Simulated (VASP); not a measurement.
VASP runs on ZnS share one base input (PBE GGA, plane waves, VASP's PBE PAW potentials (set 64)) and change the settings named in each case.

File POSCAR:
```
ZnS
1
    3.8464740000     0.0000000000     0.0000000000
   -1.9232370000     3.3311440000     0.0000000000
    0.0000000000     0.0000000000    34.1181000000
Zn S
8 8
Direct
  0.3333330000   0.6666670000   0.3288430000
  0.6666670000   0.3333330000   0.6936200000
  0.3333330000   0.6666670000   0.6023370000
  0.6666670000   0.3333330000   0.2375630000
  0.0000000000   0.0000000000   0.5113270000
  0.0000000000   0.0000000000   0.1465500000
  0.6666670000   0.3333330000   0.4203370000
  0.3333330000   0.6666670000   0.7851140000
  0.0000000000   0.0000000000   0.2148860000
  0.0000000000   0.0000000000   0.5796630000
  0.6666670000   0.3333330000   0.4886730000
  0.3333330000   0.6666670000   0.8534500000
  0.3333330000   0.6666670000   0.6707060000
  0.6666670000   0.3333330000   0.3059290000
  0.6666670000   0.3333330000   0.7622110000
  0.3333330000   0.6666670000   0.3974370000
```

KPOINTS:
```
kpoints
0
G
 7 7 1
0 0 0
```

**INCAR**
```
SYSTEM  =  ZnS
PREC  =  Accurate; ENCUT  =  300; LREAL  =  Auto
LASPH  =  .True.
EDIFF  =  1E-6; NELM  =  100; ALGO  =  Normal
LMAXMIX  =  4
ISMEAR  =  1; SIGMA  =  0.1
GGA  =  PE
ISIF  =  2
LWAVE  =  .False.; LCHARG  =  .False.
```

POTCAR, in this order: Zn S (PBE.64 set). Program: vasp_std.

```tsv
change	E(σ→0) (eV/atom)	−TS (eV)
base run	-3.1303	-0.0043
GGA removed, POTCAR Zn S (LDA.64 set)	-3.7419	-0.0045
GGA = PS	-3.4665	-0.0044
GGA = RP	-2.8177	-0.0041
GGA = RE	-2.8567	-0.0042
GGA removed, LMIXTAU = .TRUE., METAGGA = R2SCAN (not converged)	-9.0886	-0.0046
GGA = 91	-3.1492	-0.0043
```

Energies of different potentials or functionals have different zeros.  The cell holds a wide vacuum, so values per volume refer to the whole cell.

Left out are runs that ran out of time, are held back, or changed the cell or the kind of run, fixed moments of cells without a moment, rows past the twelfth, gaps on odd meshes, pressures of charged cells and columns that move by less than the noise.

The cell is a thin polar cut with vacuum, ending in Zn on one side and S on the other, each end atom held by a single bond. It was run unrelaxed and without a dipole correction, so the energies are not those of bulk ZnS. The −TS column is a smearing term per cell at one k-mesh, and its small differences between functionals carry no physical meaning. The cut is built from a database entry that may be metastable or hypothetical.
